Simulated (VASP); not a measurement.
OSZICAR of a VASP run on HfO2:

### OSZICAR
```
...
DAV:   2    -0.186082969416E+03   -0.32556E+01   -0.35858E+01  2152   0.182E+01    0.179E+01
DAV:   3    -0.185984546506E+03    0.98423E-01   -0.92608E-01  2456   0.464E+00    0.106E+01
DAV:   4    -0.185968829372E+03    0.15717E-01   -0.30318E-01  2281   0.290E+00    0.210E+00
DAV:   5    -0.185967663213E+03    0.11662E-02   -0.85708E-02  2192   0.128E+00    0.126E+00
DAV:   6    -0.185966748237E+03    0.91498E-03   -0.14415E-02  2290   0.578E-01    0.463E-01
DAV:   7    -0.185967448266E+03   -0.70003E-03   -0.42687E-03  2104   0.260E-01    0.354E-01
DAV:   8    -0.185967506418E+03   -0.58151E-04   -0.86036E-04  2330   0.160E-01    0.115E-01
DAV:   9    -0.185967898442E+03   -0.39202E-03   -0.23563E-04  2131   0.609E-02    0.840E-02
DAV:  10    -0.185968461996E+03   -0.56355E-03   -0.27732E-04  2027   0.501E-02    0.459E-02
DAV:  11    -0.185968587013E+03   -0.12502E-03   -0.24941E-05  1657   0.227E-02    0.215E-02
DAV:  12    -0.185969242390E+03   -0.65538E-03   -0.35755E-04  1948   0.470E-02    0.363E-02
DAV:  13    -0.185969313270E+03   -0.70879E-04   -0.32672E-05  1776   0.230E-02    0.141E-02
DAV:  14    -0.185969365678E+03   -0.52408E-04   -0.13185E-05  1475   0.121E-02    0.849E-03
DAV:  15    -0.185969388449E+03   -0.22771E-04   -0.40252E-06  1457   0.657E-03    0.599E-03
DAV:  16    -0.185969405241E+03   -0.16792E-04   -0.74366E-06  1491   0.614E-03    0.723E-03
DAV:  17    -0.185969406164E+03   -0.92208E-06   -0.87703E-07  1384   0.350E-03
   2 F= -.18596941E+03 E0= -.18596941E+03  d E =-.110745E+01
       N       E                     dE             d eps       ncg     rms          rms(c)
DAV:   1    -0.185989586182E+03   -0.20181E-01   -0.18907E+01  1896   0.170E+01    0.751E+00
DAV:   2    -0.186049647949E+03   -0.60062E-01   -0.79520E-01  2237   0.318E+00    0.329E+00
DAV:   3    -0.186046528819E+03    0.31191E-02   -0.35290E-02  2424   0.968E-01    0.127E+00
DAV:   4    -0.186046037428E+03    0.49139E-03   -0.56468E-03  2280   0.327E-01    0.339E-01
DAV:   5    -0.186045969568E+03    0.67860E-04   -0.21456E-03  2280   0.198E-01    0.142E-01
DAV:   6    -0.186045914758E+03    0.54810E-04   -0.61597E-04  2409   0.117E-01    0.466E-02
DAV:   7    -0.186045928423E+03   -0.13664E-04   -0.69640E-05  2136   0.364E-02    0.220E-02
DAV:   8    -0.186045954725E+03   -0.26303E-04   -0.18315E-05  1569   0.158E-02    0.136E-02
DAV:   9    -0.186045995464E+03   -0.40738E-04   -0.80816E-06  1466   0.108E-02    0.600E-03
DAV:  10    -0.186046042633E+03   -0.47169E-04   -0.11321E-05  1480   0.115E-02    0.658E-03
DAV:  11    -0.186046092118E+03   -0.49486E-04   -0.63393E-06  1466   0.718E-03    0.364E-03
DAV:  12    -0.186046114591E+03   -0.22473E-04   -0.35892E-06  1363   0.655E-03    0.234E-03
DAV:  13    -0.186046127433E+03   -0.12842E-04   -0.12752E-06  1346   0.326E-03    0.154E-03
DAV:  14    -0.186046132025E+03   -0.45926E-05   -0.69158E-07  1354   0.232E-03
   3 F= -.18604613E+03 E0= -.18604613E+03  d E =-.118418E+01
       N       E                     dE             d eps       ncg     rms          rms(c)
DAV:   1    -0.185856076213E+03    0.19005E+00   -0.15945E+02  1896   0.494E+01    0.113E+01
DAV:   2    -0.186448825827E+03   -0.59275E+00   -0.72656E+00  2152   0.101E+01    0.570E+00
DAV:   3    -0.186433618704E+03    0.15207E-01   -0.19214E-01  2352   0.229E+00    0.355E+00
DAV:   4    -0.186424197628E+03    0.94211E-02   -0.48644E-02  2378   0.118E+00    0.104E+00
DAV:   5    -0.186424132696E+03    0.64932E-04   -0.19439E-02  2528   0.700E-01    0.488E-01
DAV:   6    -0.186424048471E+03    0.84225E-04   -0.28392E-03  2393   0.260E-01    0.287E-01
DAV:   7    -0.186424083997E+03   -0.35526E-04   -0.95089E-04  2235   0.127E-01    0.123E-01
DAV:   8    -0.186424057658E+03    0.26339E-04   -0.16825E-04  2488   0.958E-02    0.399E-02
DAV:   9    -0.186424070768E+03   -0.13110E-04   -0.62551E-05  2116   0.335E-02    0.344E-02
DAV:  10    -0.186424072094E+03   -0.13262E-05   -0.73490E-06  1442   0.147E-02
   4 F= -.18642407E+03 E0= -.18642407E+03  d E =-.377940E+00
       N       E                     dE             d eps       ncg     rms          rms(c)
DAV:   1    -0.186423605452E+03    0.46532E-03   -0.62756E-01  1931   0.309E+00    0.780E-01
DAV:   2    -0.186425469595E+03   -0.18641E-02   -0.24129E-02  2206   0.610E-01    0.356E-01
DAV:   3    -0.186425417421E+03    0.52175E-04   -0.81008E-04  2298   0.142E-01    0.200E-01
DAV:   4    -0.186425387625E+03    0.29796E-04   -0.14609E-04  2338   0.624E-02    0.722E-02
DAV:   5    -0.186425387875E+03   -0.24947E-06   -0.57076E-05  2163   0.416E-02
   5 F= -.18642539E+03 E0= -.18642539E+03  d E =-.379256E+00
       N       E                     dE             d eps       ncg     rms          rms(c)
DAV:   1    -0.186234416800E+03    0.19097E+00   -0.77721E+01  1896   0.332E+01    0.997E+00
DAV:   2    -0.186532154302E+03   -0.29774E+00   -0.34321E+00  2131   0.662E+00    0.436E+00
DAV:   3    -0.186528225439E+03    0.39289E-02   -0.95049E-02  2440   0.166E+00    0.225E+00
DAV:   4    -0.186526478001E+03    0.17474E-02   -0.15456E-02  2220   0.582E-01    0.779E-01
DAV:   5    -0.186526268924E+03    0.20908E-03   -0.35722E-03  2538   0.311E-01    0.275E-01
DAV:   6    -0.186526281276E+03   -0.12352E-04   -0.54846E-04  2188   0.898E-02    0.914E-02
DAV:   7    -0.186526352335E+03   -0.71059E-04   -0.12595E-04  2068   0.387E-02    0.340E-02
DAV:   8    -0.186526409771E+03   -0.57436E-04   -0.20208E-05  1632   0.280E-02    0.156E-02
DAV:   9    -0.186526464421E+03   -0.54649E-04   -0.15275E-05  1555   0.172E-02    0.776E-03
DAV:  10    -0.186526498369E+03   -0.33948E-04   -0.37630E-06  1434   0.669E-03    0.512E-03
DAV:  11    -0.186526536835E+03   -0.38467E-04   -0.57374E-06  1483   0.638E-03    0.298E-03
DAV:  12    -0.186526555596E+03   -0.18760E-04   -0.15796E-06  1434   0.373E-03    0.173E-03
DAV:  13    -0.186526575359E+03   -0.19764E-04   -0.26976E-06  1428   0.375E-03    0.169E-03
DAV:  14    -0.186526580790E+03   -0.54309E-05   -0.78302E-07  1433   0.246E-03
   6 F= -.18652658E+03 E0= -.18652658E+03  d E =-.101193E+00
       N       E                     dE             d eps       ncg     rms          rms(c)
DAV:   1    -0.186522604195E+03    0.39712E-02   -0.25717E+00  1896   0.613E+00    0.186E+00
DAV:   2    -0.186531975050E+03   -0.93709E-02   -0.10978E-01  2089   0.122E+00    0.823E-01
DAV:   3    -0.186531811472E+03    0.16358E-03   -0.28266E-03  2376   0.284E-01    0.434E-01
DAV:   4    -0.186531748719E+03    0.62753E-04   -0.52505E-04  2267   0.120E-01    0.159E-01
DAV:   5    -0.186531744487E+03    0.42322E-05   -0.20014E-04  2484   0.752E-02    0.600E-02
DAV:   6    -0.186531741395E+03    0.30917E-05   -0.35890E-05  1964   0.241E-02
   7 F= -.18653174E+03 E0= -.18653174E+03  d E =-.106354E+00
       N       E                     dE             d eps       ncg     rms          rms(c)
DAV:   1    -0.186530910602E+03    0.83389E-03   -0.32909E+00  1896   0.747E+00    0.197E+00
DAV:   2    -0.186540505726E+03   -0.95951E-02   -0.11260E-01  2156   0.129E+00    0.946E-01
DAV:   3    -0.186539793797E+03    0.71193E-03   -0.44567E-03  2304   0.366E-01    0.477E-01
DAV:   4    -0.186539748981E+03    0.44816E-04   -0.11187E-03  2281   0.163E-01    0.986E-02
DAV:   5    -0.186539746455E+03    0.25259E-05   -0.31087E-04  2257   0.765E-02    0.820E-02
DAV:   6    -0.186539746689E+03   -0.23384E-06   -0.27111E-05  1722   0.226E-02
   8 F= -.18653975E+03 E0= -.18653975E+03  d E =-.800529E-02
       N       E                     dE             d eps       ncg     rms          rms(c)
DAV:   1    -0.186539748843E+03   -0.23879E-05   -0.10248E-03  2043   0.132E-01    0.360E-02
DAV:   2    -0.186539754558E+03   -0.57151E-05   -0.37943E-05  1921   0.254E-02    0.166E-02
DAV:   3    -0.186539759981E+03   -0.54232E-05   -0.41135E-06  1378   0.807E-03    0.709E-03
DAV:   4    -0.186539765451E+03   -0.54698E-05   -0.93507E-07  1385   0.490E-03
   9 F= -.18653977E+03 E0= -.18653977E+03  d E =-.802406E-02
       N       E                     dE             d eps       ncg     rms          rms(c)
DAV:   1    -0.186539114677E+03    0.64530E-03   -0.12026E+00  1896   0.446E+00    0.106E+00
DAV:   2    -0.186540602227E+03   -0.14876E-02   -0.24295E-02  2241   0.675E-01    0.694E-01
DAV:   3    -0.186540296507E+03    0.30572E-03   -0.17102E-03  2348   0.235E-01    0.232E-01
DAV:   4    -0.186540307206E+03   -0.10699E-04   -0.50509E-04  2242   0.872E-02    0.993E-02
DAV:   5    -0.186540300205E+03    0.70009E-05   -0.41379E-05  1924   0.383E-02
  10 F= -.18654030E+03 E0= -.18654030E+03  d E =-.534754E-03
       N       E                     dE             d eps       ncg     rms          rms(c)
DAV:   1    -0.186540676541E+03   -0.36933E-03   -0.20967E-01  1896   0.186E+00    0.438E-01
DAV:   2    -0.186540952649E+03   -0.27611E-03   -0.42129E-03  2234   0.279E-01    0.283E-01
DAV:   3    -0.186540908794E+03    0.43855E-04   -0.28407E-04  2362   0.962E-02    0.971E-02
DAV:   4    -0.186540913267E+03   -0.44727E-05   -0.84799E-05  2195   0.362E-02
  11 F= -.18654091E+03 E0= -.18654091E+03  d E =-.114782E-02
       N       E                     dE             d eps       ncg     rms          rms(c)
DAV:   1    -0.186540944320E+03   -0.35525E-04   -0.15026E-01  1896   0.161E+00    0.290E-01
DAV:   2    -0.186541229071E+03   -0.28475E-03   -0.41324E-03  2219   0.277E-01    0.177E-01
DAV:   3    -0.186541205920E+03    0.23151E-04   -0.22366E-04  2376   0.756E-02    0.883E-02
DAV:   4    -0.186541195127E+03    0.10794E-04   -0.45309E-05  2154   0.337E-02    0.407E-02
DAV:   5    -0.186541192514E+03    0.26129E-05   -0.17593E-05  1587   0.338E-02
  12 F= -.18654119E+03 E0= -.18654119E+03  d E =-.279247E-03
```

Q: Which electronic solver shows in the log?

A: It is blocked Davidson (ALGO = Normal, or the opening steps of other solvers). The INCAR had ALGO = Normal.

Q: Can the final energy be trusted as converged?

A: Self-consistency was reached. It stopped with EDIFF = 1E-5, NELM = 100, NSW = 50 and EDIFFG = -0.03 after 12 ionic steps (PBEsol GGA, plane waves, VASP's PBE PAW potentials (set 64)).

The cell is a thin slab with vacuum, built from HfO2 (fluorite, the high-temperature cubic form, which is unstable at 0 K; the monoclinic form is the stable one): (110) face.
